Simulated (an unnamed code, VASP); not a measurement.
# Zr2CO2 (Zr2CO2 MXene bilayer, AA): VASP beside the unnamed code, part 2 of 2

Wanted: the spread between two codes on one cell, functional and k mesh. Of the first pair: The structure shown is the start of the unnamed-code relaxation below; VASP solves that cell, so the two are compared at the walk's first step.

VASP 6.6.1 and the unnamed code.

So far: Set-up; the unnamed code: relaxation, LDA.

## Step 3: VASP: single point, LDA, start cell, pair 1

Level of this step: LDA; plane waves and PAW (O, Zr_sv, C) (VASP).

The same cell, functional (in two slightly different forms), mesh and smearing now go to VASP, with its own data sets.

Lines of VASP's logs that name or quote its potential files are left out.

File INCAR:

```
SYSTEM = Zr2CO2
PREC = Accurate
ENCUT = 520
EDIFF = 1E-06
NELM = 120
ISMEAR = -1
SIGMA = 0.05
LREAL = .FALSE.
ALGO = Normal
GGA = PW92
NBANDS = 50
LASPH = .TRUE.
LORBIT = 11
LWAVE = .FALSE.
LCHARG = .FALSE.
ISIF = 2
LDIPOL = .TRUE.
IDIPOL = 3
DIPOL = 0.5 0.5 0.5
LVHAR = .TRUE.
GGA_COMPAT = .FALSE.
EFERMI = MIDGAP
NELMDL = -8
KPAR = 2
```

File POSCAR:

```
Zr2CO2
1.0
    3.2890000000      0.0000000000      0.0000000000
   -1.6445000000      2.8483580000      0.0000000000
    0.0000000000      0.0000000000     56.6058940000
O Zr C
4 4 2
Direct
    0.3333333333      0.6666666667      0.3868855070
    0.6666666667      0.3333333333      0.4743842929
    0.3333333333      0.6666666667      0.5256157071
    0.6666666667      0.3333333333      0.6131144930
    0.6666666667      0.3333333333      0.4077088156
    0.3333333333      0.6666666667      0.4535609932
    0.6666666667      0.3333333333      0.5464390068
    0.3333333333      0.6666666667      0.5922911844
    0.0000000000      0.0000000000      0.4306349000
    0.0000000000      0.0000000000      0.5693651000
```

File KPOINTS:

```
Automatic mesh
0
Gamma
12 12 1
0 0 0
```

The projector-augmented-wave data sets are O, Zr_sv and C (LDA family, release 64).

Started as:

```sh
mpirun -np 2 vasp_std
```

Numbers of over 12 decimals in the logs are rounded to 6 here.

Output:

```text
[banner, memory and clock lines left out]
running    2 mpi-ranks, on    1 nodes
 distrk:  each k-point on    1 cores,    2 groups
 distr:  one band on    1 cores,    1 groups

 POSCAR found type information on POSCAR O ZrC
 POSCAR found :  3 types and      10 ions
|                                                                             |
|               ----> ADVICE to this user running VASP <----                  |
|                                                                             |
|     You enforced a specific xc type in the INCAR file but a different       |
|     [... a line on the potential file left out ...]
|     I HOPE YOU KNOW WHAT YOU ARE DOING!                                     |
|                                                                             |

 LDA part: xc-table for (Slater(with rela. corr.)+PW92), standard interpolation
|                                                                             |
|           W    W    AA    RRRRR   N    N  II  N    N   GGGG   !!!           |
|           W    W   A  A   R    R  NN   N  II  NN   N  G    G  !!!           |
|           W    W  A    A  R    R  N N  N  II  N N  N  G       !!!           |
|           W WW W  AAAAAA  RRRRR   N  N N  II  N  N N  G  GGG   !            |
|           WW  WW  A    A  R   R   N   NN  II  N   NN  G    G                |
|           W    W  A    A  R    R  N    N  II  N    N   GGGG   !!!           |
|                                                                             |
|     One of the lattice vectors is very long (>50 A), but AMIN is rather     |
|     large. This can spoil convergence since charge sloshing might occur     |
|     along the long lattice vector. If problems with convergence are         |
|     observed, try to decrease AMIN to a smaller value (e.g. 0.01).          |
|     Note: This warning only applies if the self-consistency cycle is        |
|     used.                                                                   |
|                                                                             |

 POSCAR, INCAR and KPOINTS ok, starting setup
 FFT: planning ... GRIDC
 FFT: planning ... GRID_SOFT
 FFT: planning ... GRID
 WAVECAR not read
 entering main loop
       N       E                     dE             d eps       ncg     rms          rms(c)
DAV:   1     0.822650923049E+03    0.82265E+03   -0.38291E+04  2308   0.132E+03
DAV:   2    -0.121246655384E+02   -0.83478E+03   -0.81570E+03  2572   0.374E+02
DAV:   3    -0.111229795781E+03   -0.99105E+02   -0.97745E+02  2510   0.116E+02
DAV:   4    -0.119087434138E+03   -0.78576E+01   -0.78461E+01  3260   0.317E+01
DAV:   5    -0.119499153769E+03   -0.41172E+00   -0.41167E+00  2944   0.551E+00
DAV:   6    -0.119506015435E+03   -0.68617E-02   -0.68611E-02  2888   0.852E-01
DAV:   7    -0.119506319989E+03   -0.30455E-03   -0.30454E-03  2816   0.161E-01
DAV:   8    -0.119506333634E+03   -0.13646E-04   -0.13645E-04  2768   0.333E-02    0.428E+01
DAV:   9    -0.102031404285E+03    0.17475E+02   -0.11555E+02  2170   0.425E+01    0.197E+01
DAV:  10    -0.101343619790E+03    0.68778E+00   -0.21305E+01  2492   0.199E+01    0.110E+01
DAV:  11    -0.100679502259E+03    0.66412E+00   -0.45993E+00  2468   0.108E+01    0.305E+00
DAV:  12    -0.100640181973E+03    0.39320E-01   -0.65236E-01  2592   0.400E+00    0.104E+00
DAV:  13    -0.100643706357E+03   -0.35244E-02   -0.12331E-01  2628   0.224E+00    0.628E-01
DAV:  14    -0.100640419032E+03    0.32873E-02   -0.25761E-02  2894   0.122E+00    0.294E-01
[...]
DAV:  23    -0.100640599029E+03   -0.38145E-04   -0.26035E-06  1736   0.556E-03    0.191E-03
DAV:  24    -0.100640635508E+03   -0.36479E-04   -0.86510E-07  1448   0.295E-03    0.138E-03
DAV:  25    -0.100640652252E+03   -0.16744E-04   -0.61720E-07  1304   0.260E-03    0.549E-04
DAV:  26    -0.100640661547E+03   -0.92947E-05   -0.29094E-07  1240   0.164E-03    0.601E-04
DAV:  27    -0.100640664238E+03   -0.26913E-05   -0.81091E-08  1132   0.961E-04    0.253E-04
DAV:  28    -0.100640666924E+03   -0.26857E-05   -0.10144E-07  1138   0.939E-04    0.315E-04
DAV:  29    -0.100640667931E+03   -0.10067E-05   -0.34987E-08  1122   0.585E-04    0.115E-04
DAV:  30    -0.100640668295E+03   -0.36417E-06   -0.13545E-08  1102   0.331E-04
   1 F= -.10064067E+03 E0= -.10064062E+03  d E =-.105368E-03
```

OUTCAR, selected parts (step 3):

```text
ion  position               nearest neighbor table
   1  0.333  0.667  0.387-   5 2.24   5 2.24   5 2.24
   2  0.667  0.333  0.474-   6 2.23   6 2.23   6 2.24
   3  0.333  0.667  0.526-   7 2.23   7 2.23   7 2.24
   4  0.667  0.333  0.613-   8 2.24   8 2.24   8 2.24
   5  0.667  0.333  0.408-   1 2.24   1 2.24   1 2.24   9 2.30   9 2.30   9 2.30   6 3.22   6 3.22
                             6 3.22
   6  0.333  0.667  0.454-   2 2.23   2 2.23   2 2.24   9 2.30   9 2.30   9 2.30   5 3.22   5 3.22
                             5 3.22
   7  0.667  0.333  0.546-   3 2.23   3 2.23   3 2.24  10 2.30  10 2.30  10 2.30   8 3.22   8 3.22
                             8 3.22
   8  0.333  0.667  0.592-   4 2.24   4 2.24   4 2.24  10 2.30  10 2.30  10 2.30   7 3.22   7 3.22
                             7 3.22
   9  0.000  0.000  0.431-   5 2.30   5 2.30   5 2.30   6 2.30   6 2.30   6 2.30
  10  0.000  0.000  0.569-   8 2.30   8 2.30   8 2.30   7 2.30   7 2.30   7 2.30

  LATTYP: Found a hexagonal cell.
 ALAT       =     3.2890000000
 C/A-ratio  =    17.2106701125

 Subroutine GETGRP returns: Found 12 space group operations
 (whereof 12 operations were pure point group operations)

The static configuration has the point symmetry D_3d.

 Found     19 irreducible k-points:

   k-points           NKPTS =     19   k-points in BZ     NKDIM =     19   number of bands    NBANDS=     50

   dimension x,y,z NGX =    24 NGY =   24 NGZ =  432
   dimension x,y,z NGXF=    48 NGYF=   48 NGZF=  864

   ENCUT  =  520.0 eV  38.22 Ry    6.18 a.u.   6.12  6.12105.25*2*pi/ulx,y,z

   NELECT =      80.0000    total number of electrons

 k-points in reciprocal lattice and weights: Automatic mesh
   0.00000000  0.00000000  0.00000000       0.007
   0.08333333  0.00000000  0.00000000       0.042
   0.16666667 -0.00000000  0.00000000       0.042
   0.25000000  0.00000000  0.00000000       0.042
   0.33333333  0.00000000  0.00000000       0.042
   0.41666667 -0.00000000  0.00000000       0.042
   0.50000000  0.00000000  0.00000000       0.021
   0.08333333  0.08333333  0.00000000       0.042
   0.16666667  0.08333333  0.00000000       0.083
[...]
0.33333333  0.25000000  0.00000000       0.083
   0.33333333  0.33333333  0.00000000       0.014

 dipolmoment           0.000000      0.000000      0.000000 electrons x Angstroem

 average (electrostatic) potential at core
       1 -79.3230       2 -79.3251       3 -79.3251       4 -79.3230       5 -87.0053
       6 -87.0046       7 -87.0046       8 -87.0053       9 -61.4408      10 -61.4408

 E-fermi :  -4.1663

 k-point     1 :       0.0000    0.0000    0.0000
  band No.  band energies     occupation
    ...
     36      -4.7636      1.99999
     37      -4.4787      1.99614
     38      -4.4787      1.99614
     39      -4.4675      1.99517
     40      -4.4675      1.99517
     41      -2.4413      0.00000
     42      -2.4413      0.00000
     43      -2.4365      0.00000
     44      -2.4365      0.00000
     45      -1.8944      0.00000
    ...

 k-point     2 :       0.0833    0.0000    0.0000
  band No.  band energies     occupation
    ...
     36      -4.9356      2.00000
     37      -4.8901      2.00000
     38      -4.6905      1.99994
     39      -4.6859      1.99994
     40      -4.6733      1.99992
     41      -2.5012      0.00000
     42      -2.4878      0.00000
     43      -2.1947      0.00000
     44      -2.1876      0.00000
     45      -1.7854      0.00000
    ...

 k-point     3 :       0.1667   -0.0000    0.0000
  band No.  band energies     occupation
    ...
     36      -5.7891      2.00000
     37      -5.0489      2.00000
     38      -5.0353      2.00000
     39      -4.8017      1.99999
     40      -4.7286      1.99997
     41      -2.8777      0.00000
     42      -2.8384      0.00000
     43      -1.6847      0.00000
     44      -1.6759      0.00000
     45      -1.3636      0.00000
    ...

  Total      -10.2367721    -10.2367753     -9.5040410      0.0000000      0.0000000      0.0000000
  in kB      -30.9281196    -30.9281293    -28.7143365      0.0000000      0.0000000      0.0000000
  external PRESSURE =     -30.1901951 kB  Pullay stress =       0.0000000 kB

  energy-cutoff  :      520.00
  volume of cell :      530.30
      direct lattice vectors                 reciprocal lattice vectors
     3.289000000  0.000000000  0.000000000     0.304043782  0.175539732  0.000000000
    -1.644500000  2.848358000  0.000000000     0.000000000  0.351079464  0.000000000
     0.000000000  0.000000000 56.605894000     0.000000000  0.000000000  0.017666005

 POSITION                                       TOTAL-FORCE (eV/Angst)
 -----------------------------------------------------------------------------------
     -0.00000      1.89891     21.90000         0.000000     -0.000000      3.508519
      1.64450      0.94945     26.85295        -0.000000      0.000000     -3.451619
     -0.00000      1.89891     29.75295         0.000000     -0.000000      3.451619
      1.64450      0.94945     34.70589        -0.000000      0.000000     -3.508519
      1.64450      0.94945     23.07872        -0.000000      0.000000     -4.962700
     -0.00000      1.89891     25.67423        -0.000000      0.000000      5.003664
      1.64450      0.94945     30.93167        -0.000000      0.000000     -5.003664
     -0.00000      1.89891     33.52717        -0.000000      0.000000      4.962700
      0.00000      0.00000     24.37647        -0.000000      0.000000      0.000560
      0.00000      0.00000     32.22942        -0.000000      0.000000     -0.000560
 -----------------------------------------------------------------------------------
    total drift:                                0.000000     -0.000000      0.000000

  FREE ENERGIE OF THE ION-ELECTRON SYSTEM (eV)
  ---------------------------------------------------
  free  energy   TOTEN  =      -100.6406682948 eV

  energy  without entropy=     -100.6405629265  energy(sigma->0) =     -100.64061561

 vacuum level on the upper side and lower side of the slab         3.537         3.537

 total charge
# of ion       s       p       d       tot
------------------------------------------
    1        1.563   3.344   0.000   4.908
    2        1.563   3.343   0.000   4.907
    3        1.563   3.343   0.000   4.907
    4        1.563   3.344   0.000   4.908
    5        2.181   6.053   1.506   9.740
    6        2.181   6.053   1.505   9.738
    7        2.181   6.053   1.505   9.738
    8        2.181   6.053   1.506   9.740
    9        0.873   1.562   0.000   2.435
   10        0.873   1.562   0.000   2.435
--------------------------------------------------
tot         16.722  40.711   6.022  63.455

[... 3 further parts left out ...]
```

## Step 4: Comparison

Known differences besides the potentials themselves: the unnamed code cuts the interaction across the vacuum, VASP repeats the sheet with a dipole correction (LDIPOL); the cutoff is 420 eV in the unnamed code and 520 eV in VASP; VASP's log shows a relativistic correction to its local exchange, the unnamed code's none. Total energies have different zeros and are not compared.

Forces (eV/Å; atoms numbered as in POSCAR):

```
atom       unnamed x, y, z          VASP x, y, z
  O1   0.000, 0.000, 3.541   0.000, 0.000, 3.509
  O2  0.000, 0.000, -3.485  0.000, 0.000, -3.452
  O3   0.000, 0.000, 3.485   0.000, 0.000, 3.452
  O4  0.000, 0.000, -3.541  0.000, 0.000, -3.509
 Zr5  0.000, 0.000, -4.964  0.000, 0.000, -4.963
 Zr6   0.000, 0.000, 5.005   0.000, 0.000, 5.004
 Zr7  0.000, 0.000, -5.005  0.000, 0.000, -5.004
 Zr8   0.000, 0.000, 4.964   0.000, 0.000, 4.963
  C9   0.000, 0.000, 0.001   0.000, 0.000, 0.001
 C10  0.000, 0.000, -0.001  0.000, 0.000, -0.001
```

The forces differ by 12 meV/Å r.m.s., which is 0.5 % of the r.m.s. force of 2.219 eV/Å (both taken over all components). Where the cell holds vacuum, a pressure given here is an average over it and none of the material.

## Step 5: unnamed code: relaxation, LDA

This run makes the geometry at which the two programs are then compared.

The structure compared here is the end of the unnamed-code relaxation.

This is the run of step 2 again, met here at its other cell.

## Step 6: VASP: single point, LDA, relaxed cell, pair 2

The same cell, functional (in two slightly different forms), mesh and smearing now go to VASP, with its own data sets.

INCAR is that of step 3.

File POSCAR:

```
Zr2CO2
1.0
    3.3130839718      0.0000000000      0.0000000000
   -1.6565419859      2.8692148844      0.0000000000
    0.0000000000      0.0000000000     56.6058935935
O Zr C
4 4 2
Direct
    0.3333333333      0.6666666667      0.4078548079
    0.6666666667      0.3333333333      0.4863790043
    0.3333333333      0.6666666667      0.5136209957
    0.6666666667      0.3333333333      0.5921451921
    0.6666666667      0.3333333333      0.4232214844
    0.3333333333      0.6666666667      0.4718060038
    0.6666666667      0.3333333333      0.5281939962
    0.3333333333      0.6666666667      0.5767785156
    0.0000000000      0.0000000000      0.4474985251
    0.0000000000      0.0000000000      0.5525014749
```

KPOINTS is that of step 3.

Started as:

```sh
mpirun -np 2 vasp_std
```

Output:

```text
[banner, memory and clock lines left out]
running    2 mpi-ranks, on    1 nodes
[...]
[... a notice as in an earlier step ...]

 LDA part: xc-table for (Slater(with rela. corr.)+PW92), standard interpolation
 [... a notice as in an earlier step ...]

 POSCAR, INCAR and KPOINTS ok, starting setup
[...]
entering main loop
       N       E                     dE             d eps       ncg     rms          rms(c)
DAV:   1     0.858050186206E+03    0.85805E+03   -0.38390E+04  2356   0.132E+03
DAV:   2    -0.132016739531E+02   -0.87125E+03   -0.85136E+03  2618   0.377E+02
DAV:   3    -0.114769356470E+03   -0.10157E+03   -0.10053E+03  2498   0.120E+02
DAV:   4    -0.122823346423E+03   -0.80540E+01   -0.80399E+01  3350   0.321E+01
[...]
DAV:  27    -0.103433678938E+03   -0.21683E-05   -0.45628E-08  1288   0.675E-04    0.189E-04
DAV:  28    -0.103433680438E+03   -0.14997E-05   -0.19743E-08  1178   0.456E-04    0.928E-05
DAV:  29    -0.103433680850E+03   -0.41242E-06   -0.31658E-09  1130   0.260E-04
   1 F= -.10343368E+03 E0= -.10343367E+03  d E =-.158238E-04
```

Parts of OUTCAR (step 6):

```text
  Total        0.4983225      0.4983225      0.1876376      0.0000000     -0.0000000      0.0000000
  in kB        1.4837608      1.4837608      0.5586931      0.0000000     -0.0000000      0.0000000
  external PRESSURE =       1.1754049 kB  Pullay stress =       0.0000000 kB

 POSITION                                       TOTAL-FORCE (eV/Angst)
 -----------------------------------------------------------------------------------
     -0.00000      1.91281     23.08699        -0.000000     -0.000000     -0.032668
      1.65654      0.95640     27.53192        -0.000000     -0.000000      0.024824
     -0.00000      1.91281     29.07398         0.000000      0.000000     -0.024824
      1.65654      0.95640     33.51891         0.000000     -0.000000      0.032668
      1.65654      0.95640     23.95683         0.000000     -0.000000      0.004556
     -0.00000      1.91281     26.70700        -0.000000      0.000000     -0.021346
      1.65654      0.95640     29.89889         0.000000     -0.000000      0.021346
     -0.00000      1.91281     32.64906         0.000000      0.000000     -0.004556
      0.00000      0.00000     25.33105         0.000000      0.000000      0.001483
      0.00000      0.00000     31.27484         0.000000      0.000000     -0.001483
 -----------------------------------------------------------------------------------
    total drift:                                0.000000      0.000000      0.000000

  FREE ENERGIE OF THE ION-ELECTRON SYSTEM (eV)
  ---------------------------------------------------
  free  energy   TOTEN  =      -103.4336808504 eV

  energy  without entropy=     -103.4336650266  energy(sigma->0) =     -103.43367294

[... 1 part as in an earlier step ...]

[... 2 further parts left out ...]
[key lines of the parts left out:]
E-fermi :  -1.9431
```

## Step 7: Comparison

The two programs side by side:

```
              quantity  unnamed  VASP  difference
gap on the k mesh (eV)   0.814  0.810      +0.004
```

The largest component of a force difference here is 33 meV/Å. A gap on the mesh is an upper bound, since the band edges may lie between its points. Where the cell holds vacuum, a pressure given here is an average over it and none of the material.

## Step 8: Outcome

```json
{
  "r.m.s. force difference (single point, LDA, start cell, pair 1)": "0.54 % of the r.m.s. force",
  "r.m.s. force difference (single point, LDA, relaxed cell, pair 2)": "12 meV/Å"
}
```

In words: The r.m.s. force difference is 12 meV/Å (single point, LDA, relaxed cell, pair 2), at about the 12 meV/Å picked in this series as the mark of a large difference. What causes the difference of the single point, LDA, relaxed cell, pair 2 pair stays open here. Such differences can come from data sets, numerical settings and the points named under the comparisons, not from the functional's error against experiment.

[Lines on the potential files, build, host, timing and source positions are cut from VASP's logs without a mark.]

[Logs are printed without paths, hosts, clocks, repeated set-up lines and the standing remarks that a program may print on its own settings, such as how far it seeks lower states.]

[Hosts, paths, dates, database ids (printed as entryN), source tags and the programs' standing remarks are cut or masked in the printed files.]

[VASP runs that did not converge can be left out without a line of their own.]
